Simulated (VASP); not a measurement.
Consider the following.

```
CELL_PARAMETERS angstrom
      0.00000     2.17758     2.17758
      2.17758     0.00000     2.17758
      2.17758     2.17758     0.00000
ATOMIC_POSITIONS crystal
  Si 0.00000 0.00000 0.00000
  C  0.25000 0.25000 0.25000
```

All values below come from r2SCAN meta-GGA, VASP's PBE PAW potentials (set 64) (plane waves; VASP). Settings: 600 eV cut-off, 10×10×10 Γ-centred mesh, Gaussian smearing of 0.050 eV, potentials Si C.

Each row applies one change to this cell, which was relaxed at other settings and keeps the small stress of the first row; at a fixed cut-off the stress holds a Pulay part, so it need not integrate to ΔE exactly. The atoms keep their fractional coordinates: symmetry holds them there under the isotropic and uniaxial strains, but in the shear rows they were held fixed, so those give the clamped-ion response, stiffer than the relaxed one. Stress is in GPa, positive when the cell is compressed; gaps are those on the k-mesh, and 0.00 means metallic.

| change | ΔE (meV/atom) | σxx | σyy | σzz | largest shear component, with its sign (GPa) | gap (eV) |
|---|---|---|---|---|---|---|
| none | 0.0 | -0.17 | -0.17 | -0.17 | 0.00 | 1.72 |
| isotropic strain of +0.5 % | 1.6 | -3.47 | -3.47 | -3.47 | 0.00 | 1.73 |
| uniaxial strain of -1.5 % along y | 3.1 | 1.97 | 6.09 | 1.97 | 0.00 | 1.55 |
| isotropic strain of +1.5 % | [?] | [?] | [?] | [?] | [?] | [?] |
| shear strain γ_xz = -2.0 % | 3.7 | -0.02 | -0.12 | -0.02 | 5.72 | 1.65 |
| shear strain γ_xz = +2.0 % | 3.7 | -0.02 | -0.12 | -0.02 | -5.72 | 1.65 |
| isotropic strain of -3.0 % | [?] | [?] | [?] | [?] | [?] | [?] |
| uniaxial strain of -4.0 % along y | 21.8 | 6.18 | 16.75 | 6.18 | 0.00 | 1.26 |

### Question
What belongs in the gaps?

### Answer

- isotropic strain of -3.0 %, ΔE (meV/atom): 64.8
- isotropic strain of -3.0 %, σxx: 24.54
- isotropic strain of -3.0 %, σyy: 24.54
- isotropic strain of -3.0 %, σzz: 24.54
- isotropic strain of -3.0 %, largest shear component, with its sign (GPa): 0.00
- isotropic strain of -3.0 %, gap (eV): 1.66
- isotropic strain of +1.5 %, ΔE (meV/atom): 14.1
- isotropic strain of +1.5 %, σxx: -9.46
- isotropic strain of +1.5 %, σyy: -9.46
- isotropic strain of +1.5 %, σzz: -9.46
- isotropic strain of +1.5 %, largest shear component, with its sign (GPa): 0.00
- isotropic strain of +1.5 %, gap (eV): 1.75

Failed runs are left out, and for metals the shear rows, which the mesh's noise covers.

The compound is SiC in the zinc blende structure.
